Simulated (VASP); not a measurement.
Input of a VASP 6.6.1 run:

File INCAR:

```
ALGO     = Normal         # electronic algorithm
EDIFF    = 1E-7           # SCF threshold, eV
EDIFFG   = -0.02          # ionic threshold
ENCUT    = 500            # plane-wave cutoff, eV
GGA      = PS             # functional
GGA_COMPAT= F            
IBRION   = 2              # ionic algorithm
ISIF     = 3              # what is computed and relaxed
ISMEAR   = -1             # smearing method
LASPH    = T              # aspherical terms in the spheres
LCHARG   = F              # write CHGCAR
LREAL    = F              # projectors in reciprocal space
LWAVE    = F              # write WAVECAR
NELM     = 120            # most SCF steps
NELMIN   = 4            
NSW      = 60             # ionic steps
PREC     = Accurate       # precision mode
SIGMA    = 0.05           # smearing width, eV
```

Contents of KPOINTS:

```
k-points
0
Gamma
  4 4 4
```

POSCAR

```
Na3Ga
1.0
    4.8300000000      0.0000000000      0.0000000000
    0.0000000000      4.8300000000      0.0000000000
    0.0000000000      0.0000000000      4.8300000000
Ga Na
1 3
Direct
    0.0000000000      0.0000000000      0.0000000000
    0.0000000000      0.5000000000      0.5000000000
    0.5000000000      0.0000000000      0.5000000000
    0.5000000000      0.5000000000      0.0000000000
```

Potentials or basis: VASP PAW PBE potentials, release 64 (Ga_d, Na_pv).

Run with:

```bash
$ cat potpaw_PBE.64/Ga_d/POTCAR potpaw_PBE.64/Na_pv/POTCAR > POTCAR
$ mpirun -np 1 vasp_std > vasp.out
```

(1) Estimate the relaxed cell.

(2) Estimate the band gap on the k mesh.

(3) What does it give for the relaxed volume?

Answers

(1) a = 4.763 Å, b = 4.763 Å, c = 4.763 Å, α = 90.00°, β = 90.00°, γ = 90.00°.

(2) zero (band 17 reaches 2.82 eV, above the bottom of band 18 at 0.84 eV).

(3) 27.02 Å³/atom.

Caveat: the PAW data sets were made with another functional, which shifts forces and pressure a little.

The PBEsol cell relaxation behind this (4 atoms in its input) took 87 s of wall time on one MPI rank of Intel Xeon 8259CL. The host was shared with other jobs, which can slow a run.
